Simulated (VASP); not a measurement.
VASP runs on BiAs share one base input (PBE GGA, plane waves, VASP's PBE PAW potentials (set 64)) and change the settings named in each case.

INCAR:
```
SYSTEM = BiAs
PREC = Accurate
ENCUT = 300
EDIFF = 1E-6
NELM = 100
ALGO = Normal
LREAL = .FALSE.
LASPH = .TRUE.
ISMEAR = -1
SIGMA = 0.1
GGA = PE
LMAXMIX = 4
LWAVE = .FALSE.
LCHARG = .FALSE.
ISIF = 2
```

File KPOINTS:
```
Regular mesh
0
Gamma
  3 3 1
0 0 0
```

**POSCAR**
```
BiAs
1.0
  4.1950440000   0.0000000000   0.0000000000
  0.0000000000   4.9556840000   0.0000000000
  0.0000000000   0.0000000000  17.0866110000
As Bi
2 2
direct
  0.7500000000   0.8723000000   0.5903230000
  0.2500000000   0.3723000000   0.4096770000
  0.2500000000   0.5023000000   0.5702670000
  0.7500000000   0.0023000000   0.4297330000
```

POTCAR, in this order: As Bi_d (PBE.64 set). Program: vasp_std.

```
change                                                                                                                                      E(σ→0) (eV/atom)  largest force (eV/Å)  −TS (eV)
------------------------------------------------------------------------------------------------------------------------------------------  ----------------  --------------------  --------
base run                                                                                                                                             -4.1659                 0.278   -0.0078
GGA removed, POTCAR As Bi_d (LDA.64 set)                                                                                                             -4.7014                 0.504   -0.0091
GGA_COMPAT = .FALSE., LNONCOLLINEAR = .TRUE., LSORBIT = .TRUE., MAGMOM = 0.0 0.0 0.0 0.0 0.0 0.0 0.0 0.0 0.0 0.0 0.0 0.0, program vasp_ncl           -4.5396                     ?         ?
KPOINTS 2×2×1 Γ-centred mesh                                                                                                                         -4.0475                 0.674   -0.0016
```

Q: Complete the blanks.

A: 
- GGA_COMPAT = .FALSE., LNONCOLLINEAR = .TRUE., LSORBIT = .TRUE., MAGMOM = 0.0 0.0 0.0 0.0 0.0 0.0 0.0 0.0 0.0 0.0 0.0 0.0, program vasp_ncl, largest force (eV/Å): 0.337
- GGA_COMPAT = .FALSE., LNONCOLLINEAR = .TRUE., LSORBIT = .TRUE., MAGMOM = 0.0 0.0 0.0 0.0 0.0 0.0 0.0 0.0 0.0 0.0 0.0 0.0, program vasp_ncl, −TS (eV): -0.0184

The k-meshes here are too coarse for converged values: going from 2×2×1 to 3×3×1 moves the largest force by more than spin-orbit coupling does, so the forces and −TS hold for the stated mesh only. Energies of different potentials or functionals have different zeros.  The cell holds a wide vacuum, so values per volume refer to the whole cell. Unless said otherwise, spin-orbit coupling is left out, though it shifts the bands of the heavy elements here.

Left out are runs that ran out of time, are held back, or changed the cell or the kind of run, fixed moments of cells without a moment, rows past the twelfth, gaps on odd meshes, pressures of charged cells and columns that move by less than the noise.

The cell is a sheet or thin cut with vacuum, built from a generated structure.
